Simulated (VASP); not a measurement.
# Zn3CdS4 (P-4m2) in VASP: further runs

The runs below take Zn3CdS4 through single point, with PBE.

All numbers are computed with VASP 6.6.1; they aren't measurements. Logs are shortened: lines on timing, memory, paths and dates and some standing lists are left out, and cuts for length are marked.

**1. The cell of the first run**

It takes space group P-4m2 (No. 115, tetragonal). The conventional cell has a = 3.921 Å, b = 3.921 Å, c = 11.196 Å, α = 90.00°, β = 90.00°, γ = 90.00°. Zn (site symmetry 2mm) has 4 S at 2.36 to 2.37 Å within 3.1 Å. Within 3.1 Å of Zn (site symmetry -4m2) lie 4 S at 2.37 Å. Within 3.4 Å of Cd (site symmetry -4m2) lie 4 S at 2.54 Å. S (site symmetry 2mm) has 4 Zn at 2.37 Å within 3.1 Å. S (site symmetry 2mm) has 2 Zn at 2.36 Å and 2 Cd at 2.54 Å within 3.1 Å.

**2. Single point, PBE**

INCAR reads:

```
  ALGO = Normal
  EDIFF = 1E-6
  ENCUT = 500
  GGA = PE
  GGA_COMPAT = F
  ISIF = 2
  ISMEAR = 0
  LASPH = T
  LCHARG = F
  LREAL = F
  LWAVE = F
  NBANDS = 46
  NELM = 120
  PREC = Accurate
  SIGMA = 0.1
```

KPOINTS reads:

```
k-points
0
Gamma
  4 4 2
```

POSCAR reads:

```
Zn3CdS4
1.0
    3.9214260000      0.0000000000      0.0000000000
    0.0000000000      3.9214260000      0.0000000000
    0.0000000000      0.0000000000     11.1959751000
Zn Cd S
3 1 4
Direct
    0.5000000000      0.5000000000      0.2621900000
    0.0000000000      0.0000000000      0.5000000000
    0.5000000000      0.5000000000      0.7378100000
    0.0000000000      0.0000000000      0.0000000000
    0.5000000000      0.0000000000      0.3811510000
    0.0000000000      0.5000000000      0.6188490000
    0.5000000000      0.0000000000      0.8558510000
    0.0000000000      0.5000000000      0.1441490000
```

Potentials or basis: VASP PAW PBE potentials, release 64 (Zn, Cd, S).

On the command line:

```
$ cat potpaw_PBE.64/Zn/POTCAR potpaw_PBE.64/Cd/POTCAR potpaw_PBE.64/S/POTCAR > POTCAR
$ mpirun -np 1 vasp_std > vasp.out
```

OUTCAR:

```text
EDIFF = 1E-6
   ENCUT = 500
   GGA = PE
   ISIF = 2
   ISMEAR = 0
   LASPH = T
   LREAL = F
   NELM = 120
   PREC = Accurate

 ion  position               nearest neighbor table
   1  0.500  0.500  0.262-   8 2.36   8 2.36   5 2.37   5 2.37
   2  0.000  0.000  0.500-   5 2.37   6 2.37   6 2.37   5 2.37
   3  0.500  0.500  0.738-   7 2.36   7 2.36   6 2.37   6 2.37
   4  0.000  0.000  0.000-   7 2.54   8 2.54   8 2.54   7 2.54
   5  0.500  0.000  0.381-   2 2.37   2 2.37   1 2.37   1 2.37
   6  0.000  0.500  0.619-   2 2.37   2 2.37   3 2.37   3 2.37
   7  0.500  0.000  0.856-   3 2.36   3 2.36   4 2.54   4 2.54
   8  0.000  0.500  0.144-   1 2.36   1 2.36   4 2.54   4 2.54

  LATTYP: Found a simple tetragonal cell.
 ALAT       =     3.9214260000
 C/A-ratio  =     2.8550774897

  Lattice vectors:

 A1 = (   3.9214260000,   0.0000000000,   0.0000000000)
 A2 = (   0.0000000000,   3.9214260000,   0.0000000000)
 A3 = (   0.0000000000,   0.0000000000,  11.1959751000)

Analysis of symmetry for initial positions (statically):
=====================================================================
 Subroutine PRICEL returns:
 Original cell was already a primitive cell.

 Routine SETGRP: Setting up the symmetry group for a
 simple tetragonal supercell.

 Subroutine GETGRP returns: Found  8 space group operations
 (whereof  8 operations were pure point group operations)
 out of a pool of 16 trial point group operations.

The static configuration has the point symmetry D_2d.

Analysis of symmetry for dynamics (positions and initial velocities):
=====================================================================
 Subroutine PRICEL returns:
 Original cell was already a primitive cell.

 Routine SETGRP: Setting up the symmetry group for a
 simple tetragonal supercell.

 Subroutine GETGRP returns: Found  8 space group operations
 (whereof  8 operations were pure point group operations)
 out of a pool of 16 trial point group operations.

The dynamic configuration has the point symmetry D_2d.

 Subroutine INISYM returns: Found  8 space group operations
 (whereof  8 operations are pure point group operations),
 and found     1 'primitive' translations

----------------------------------------------------------------------------------------

                                     Primitive cell

  volume of cell :     172.1670

  direct lattice vectors                    reciprocal lattice vectors
[... 91 lines left out ...]
   NFREE  =      0    steps in history (QN), initial steepest desc. (CG)
   ISIF   =      2    stress and relaxation
   ISYM   =      2    0-nonsym 1-usesym 2-fastsym
   POTIM  = 0.5000    time-step for ionic-motion
   TEBEG  =    0.0;   TEEND  =   0.0 temperature during run
   PSTRESS=    0.0 pullay stress
   NELECT =      72.0000    total number of electrons
   NUPDOWN=      -1.0000    fix difference up-down
   EMIN   =  10.00;   EMAX   =-10.00  energy-range for DOS
   EFERMI =   0.00;   METHOD = LEGACY
   ISMEAR =     0;   SIGMA  =   0.10  broadening in eV -4-tet -1-fermi 0-gaus
   EFERMI_NEDOS =   21; number of points for ismear=-14 and -15
   IALGO  =     38    algorithm
   IMIX   =      4    mixing-type and parameters
     AMIX     =   0.40;   BMIX     =  1.00
     AMIX_MAG =   1.60;   BMIX_MAG =  1.00
  volume/ion in A,a.u.               =      21.52       145.23
  Fermi-wavevector in a.u.,A,eV,Ry     =   1.224247  2.313491 20.392146  1.498780
  Thomas-Fermi vector in A             =   2.359328
   LORBIT       =      0    0 simple, 1 ext, 2 COOP (PROOUT), +10 PAW based schemes
   GGA     = PE    functional components
   LHFCALC =     F    Hartree Fock is set to
   AEXX    =    0.0000 exact exchange contribution
   IVDW    =     0    specifies the selected vdW correction
   LEPSILON=     F    determine dielectric tensor
   LRPA    =     F    only Hartree local field effects (RPA)
 non-spin polarized calculation
 Gauss-broadening in eV      SIGMA  =   0.10
  energy-cutoff  :      500.00
  volume of cell :      172.17
 maximum number of plane-waves:      4396
 NGX is ok and might be reduce to    30
   NGX = 15   NGY = 15   NGZ = 41

 number of electron      72.0000036 magnetization

 Free energy of the ion-electron system (eV)
  ---------------------------------------------------
  ext. energy  EPLUGINS =         0.00000000
  ---------------------------------------------------
  free energy    TOTEN  =       -26.55153918 eV

  energy without entropy =      -26.55153918  energy(sigma->0) =      -26.55153918

 E-fermi :   2.1726     XC(G=0):  -9.3801

 val. band max:        1.6884894512   @ k =   0.0000   0.0000   0.0000
 cond. band min:       3.3225278287   @ k =   0.0000   0.0000   0.0000
 fundamental gap:      1.6340383775
 Fermi energy:         2.1725877662

 k-point     1 :       0.0000    0.0000    0.0000
  band No.  band energies     occupation
      1     -11.1234      2.00000
      2     -10.7023      2.00000
      3     -10.5034      2.00000
      4     -10.0679      2.00000
      5      -5.9182      2.00000
      6      -5.9154      2.00000
[... 577 lines left out ...]
     45      10.6026      0.00000
     46      10.6713      0.00000

------------------------ aborting loop because EDIFF is reached ----------------------------------------

  FORCE on cell =-STRESS in cart. coord.  units (eV):
  Direction    XX          YY          ZZ          XY          YZ          ZX
  --------------------------------------------------------------------------------------
  -------------------------------------------------------------------------------------
  Total        0.3101310      0.3101310      0.1642497      0.0000000      0.0000000      0.0000000
  in kB        2.8860633      2.8860633      1.5284995      0.0000000      0.0000000      0.0000000
  external PRESSURE =       2.4335420 kB  Pullay stress =       0.0000000 kB

 VOLUME and BASIS-vectors are now :
 -----------------------------------------------------------------------------
  energy-cutoff  :      500.00
  volume of cell :      172.17
      direct lattice vectors                 reciprocal lattice vectors
     3.921426000  0.000000000  0.000000000     0.255009275  0.000000000  0.000000000
     0.000000000  3.921426000  0.000000000     0.000000000  0.255009275  0.000000000
     0.000000000  0.000000000 11.195975100     0.000000000  0.000000000  0.089317812

 POSITION                                       TOTAL-FORCE (eV/Angst)
 -----------------------------------------------------------------------------------
      1.96071      1.96071      2.93547         0.000000     -0.000000      0.003006
      0.00000      0.00000      5.59799        -0.000000      0.000000      0.000000
      1.96071      1.96071      8.26050        -0.000000      0.000000     -0.003006
      0.00000      0.00000      0.00000        -0.000000      0.000000      0.000000
      1.96071      0.00000      4.26736        -0.000000      0.000000     -0.001055
      0.00000      1.96071      6.92862        -0.000000      0.000000      0.001055
      1.96071      0.00000      9.58209        -0.000000      0.000000     -0.030738
      0.00000      1.96071      1.61389        -0.000000     -0.000000      0.030738
 -----------------------------------------------------------------------------------
    total drift:                                0.000000      0.000000      0.000000

  FREE ENERGIE OF THE ION-ELECTRON SYSTEM (eV)
  ---------------------------------------------------
  free  energy   TOTEN  =       -26.5515391761 eV

  energy  without entropy=      -26.5515391761  energy(sigma->0) =      -26.55153918
```

stdout:

```text
POSCAR found type information on POSCAR ZnCdS
 POSCAR found :  3 types and       8 ions
 scaLAPACK will be used
 LDA part: xc-table for (Slater+PW92), standard interpolation
 POSCAR, INCAR and KPOINTS ok, starting setup
 FFT: planning ... GRIDC
 FFT: planning ... GRID_SOFT
 FFT: planning ... GRID
 WAVECAR not read
 entering main loop
```

It took 2.5 min on 1 thread of Oxide Virtual Turin-like, shared host; peak memory 0.26 GiB.

Results:

* Free energy: -26.5515 eV
* Pressure: 0.2 GPa
* Largest force: 0.031 eV/Å
* Band gap on the k mesh: 1.63 eV

Forces on the atoms (eV/Å):
```
Zn   0.000  0.000  0.003
Zn   0.000  0.000  0.000
Zn   0.000  0.000 -0.003
Cd   0.000  0.000  0.000
S    0.000  0.000 -0.001
S    0.000  0.000  0.001
S    0.000  0.000 -0.031
S    0.000  0.000  0.031
```

**3. Single point, PBE**

INCAR reads:

```
PREC = Accurate ; ENCUT = 500
EDIFF = 1E-6 ; ISMEAR = 0
SIGMA = 0.01 ; LREAL = F
LASPH = T ; NELM = 120
ALGO = Normal ; ISIF = 2
LWAVE = F ; LCHARG = T
GGA = PE ; LELF = T
LVHAR = T ; NBANDS = 46
GGA_COMPAT = F
```

KPOINTS reads:

```
Automatic mesh
0
Gamma
  8 8 4
```

POSCAR reads:

```
Zn3CdS4
1.0
    3.9176158089      0.0000000000      0.0000000000
    0.0000000000      3.9176158089      0.0000000000
    0.0000000000      0.0000000000     11.2139209696
Zn Cd S
3 1 4
Direct
    0.5000000000      0.5000000000      0.2622324181
    0.0000000000      0.0000000000      0.5000000000
    0.5000000000      0.5000000000      0.7377675819
    0.0000000000      0.0000000000      0.0000000000
    0.5000000000      0.0000000000      0.3811531476
    0.0000000000      0.5000000000      0.6188468524
    0.5000000000      0.0000000000      0.8558340809
    0.0000000000      0.5000000000      0.1441659191
```

Potentials or basis: VASP PAW PBE potentials, release 64 (Zn, Cd, S).

On the command line:

```
$ cat potpaw_PBE.64/Zn/POTCAR potpaw_PBE.64/Cd/POTCAR potpaw_PBE.64/S/POTCAR > POTCAR
$ mpirun -np 1 vasp_std > vasp.out
```

It took 6.6 min on 1 thread of Oxide Virtual Turin-like, shared host; peak memory 0.4 GiB.

The run converged. Its results:

* Free energy: -26.6069 eV
* Pressure: 0.2 GPa
* Largest force: 0.025 eV/Å
* Band gap on the k mesh: 1.64 eV

Forces on the atoms (eV/Å):
```
Zn   0.000  0.000 -0.001
Zn   0.000  0.000  0.000
Zn   0.000  0.000  0.001
Cd   0.000  0.000  0.000
S    0.000  0.000  0.000
S    0.000  0.000  0.000
S    0.000  0.000 -0.025
S    0.000  0.000  0.025
```

Levels at points of the mesh, in eV from the valence-band top:
```csv
k point,band 33,band 34,band 35,band 36,band 37,band 38,band 39,band 40
"(0.00, 0.00, 0.00)",-0.99,-0.09,0.00,0.00,1.64,3.48,3.97,4.12
"(0.50, 0.00, 0.00)",-0.93,-0.85,-0.81,-0.49,3.07,3.09,4.47,4.61
"(0.50, 0.50, 0.00)",-2.12,-2.04,-2.04,-1.99,3.46,3.46,3.91,4.26
"(0.00, 0.00, 0.50)",-0.47,-0.47,-0.27,-0.27,2.66,2.92,3.67,3.92
"(0.50, 0.00, 0.50)",-0.96,-0.95,-0.93,-0.49,3.71,3.72,3.79,3.89
"(0.50, 0.50, 0.50)",-2.26,-2.21,-2.21,-2.20,4.18,4.18,4.35,4.35
```

A k mesh can miss the band edges.

**4. Single point, PBE**

INCAR reads:

```
PREC = Accurate
ENCUT = 500
EDIFF = 1E-6
ISMEAR = 0
SIGMA = 0.02
LREAL = False
LASPH = True
NELM = 120
ALGO = Normal
ISIF = 2
LWAVE = False
LCHARG = True
GGA = PE
LELF = True
LVHAR = True
NBANDS = 46
GGA_COMPAT = False
```

KPOINTS reads:

```
regular mesh
0
Gamma
  8 8 4
```

POSCAR reads:

```
Zn3CdS4
1.0
    3.9214260000      0.0000000000      0.0000000000
    0.0000000000      3.9214260000      0.0000000000
    0.0000000000      0.0000000000     11.1959751000
Zn Cd S
3 1 4
Direct
    0.5000000000      0.5000000000      0.2621900000
    0.0000000000      0.0000000000      0.5000000000
    0.5000000000      0.5000000000      0.7378100000
    0.0000000000      0.0000000000      0.0000000000
    0.5000000000      0.0000000000      0.3811510000
    0.0000000000      0.5000000000      0.6188490000
    0.5000000000      0.0000000000      0.8558510000
    0.0000000000      0.5000000000      0.1441490000
```

On the command line:

```
$ cat potpaw_PBE.64/Zn/POTCAR potpaw_PBE.64/Cd/POTCAR potpaw_PBE.64/S/POTCAR > POTCAR
$ mpirun -np 1 vasp_std > vasp.out
```

It took 8.9 min on 1 thread of Oxide Virtual Turin-like, shared host; peak memory 0.4 GiB.

Results (log left out):

```
Free energy            : -26.6068 eV
Pressure               : 0.2 GPa
Largest force          : 0.026 eV/Å
Band gap on the k mesh : 1.64 eV
```

Forces in eV/Å, atoms in the order of the input:
```
Zn   0.000  0.000  0.003
Zn   0.000  0.000  0.000
Zn   0.000  0.000 -0.003
Cd   0.000  0.000  0.000
S    0.000  0.000 -0.002
S    0.000  0.000  0.002
S    0.000  0.000 -0.026
S    0.000  0.000  0.026
```

Stress tensor (GPa, compression positive):
```
0.13 0.00 0.00
0.00 0.13 0.00
0.00 0.00 0.23
```

Levels at points of the mesh, in eV from the valence-band top:
| k point | band 34 | band 35 | band 36 | band 37 | band 38 | band 39 |
| --- | --- | --- | --- | --- | --- | --- |
| (0.00, 0.00, 0.00) | -0.09 | 0.00 | 0.00 | 1.64 | 3.48 | 3.96 |
| (0.50, 0.00, 0.00) | -0.84 | -0.80 | -0.49 | 3.07 | 3.09 | 4.47 |
| (0.50, 0.50, 0.00) | -2.04 | -2.04 | -1.98 | 3.47 | 3.47 | 3.92 |
| (0.00, 0.00, 0.50) | -0.47 | -0.27 | -0.27 | 2.67 | 2.92 | 3.66 |
| (0.50, 0.00, 0.50) | -0.96 | -0.94 | -0.50 | 3.71 | 3.73 | 3.79 |
| (0.50, 0.50, 0.50) | -2.21 | -2.21 | -2.19 | 4.19 | 4.19 | 4.36 |

A k mesh can miss the band edges.

**5. The runs side by side**

```csv
cell,k mesh,smearing,gap on the mesh (eV),pressure (GPa),largest force (eV/Å)
"a = 3.921, b = 3.921, c = 11.196 Å, 8 atoms",4 × 4 × 2,gaussian 0.1 eV,1.63,0.2,0.03
"a = 3.918, b = 3.918, c = 11.214 Å, 8 atoms",8 × 8 × 4,gaussian 0.01 eV,1.64,0.2,0.02
"a = 3.921, b = 3.921, c = 11.196 Å, 8 atoms",8 × 8 × 4,gaussian 0.02 eV,1.64,0.2,0.03
```

Alike in all rows: task single point; level PBE; potentials or basis VASP PAW PBE potentials, release 64 (Zn, Cd, S); no spin polarisation; cutoff (eV) 500.

Absolute energies hang on the potentials; compare differences alone.
